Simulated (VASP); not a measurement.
Elastic constants (GPa) of a crystal from PBE GGA, VASP's PBE PAW potentials (set 64) in VASP:

```csv
,xx,yy,zz,yz,xz,xy
xx,116.6,24.0,24.0,0.0,0.0,0.0
yy,24.0,116.6,24.0,0.0,0.0,0.0
zz,24.0,24.0,116.6,0.0,0.0,0.0
yz,0.0,0.0,0.0,44.8,0.0,0.0
xz,0.0,0.0,0.0,0.0,44.8,0.0
xy,0.0,0.0,0.0,0.0,0.0,44.8
```

Question: Work out the Voigt, Reuss and Hill moduli, Young's modulus and Poisson's ratio.

Answer: All eigenvalues are positive (smallest 44.8 GPa), so the crystal is stable. K_V = (C11+C22+C33+2(C12+C13+C23))/9 = (349.8 + 2×72.0)/9 = 54.9 GPa; G_V = (349.8 − 72.0 + 3×134.4)/15 = 45.4 GPa. From the compliances, K_R = 54.9 GPa and G_R = 45.4 GPa. Hill: K = 54.9 GPa, G = 45.4 GPa, E = 9KG/(3K+G) = 106.7 GPa, ν = (3K−2G)/(2(3K+G)) = 0.176. K/G = 1.21, below Pugh's 1.75; universal anisotropy A^U = 0.00.

Question: With a density of 1.98 g/cm³, what are the mean sound speeds?

Answer: v_l = √((K+4G/3)/ρ) = 7.63 km/s and v_t = √(G/ρ) = 4.79 km/s. The crystal is Mg₂Si (antifluorite), cubic.

The compound is Mg2Si in the antifluorite structure. It was relaxed first.
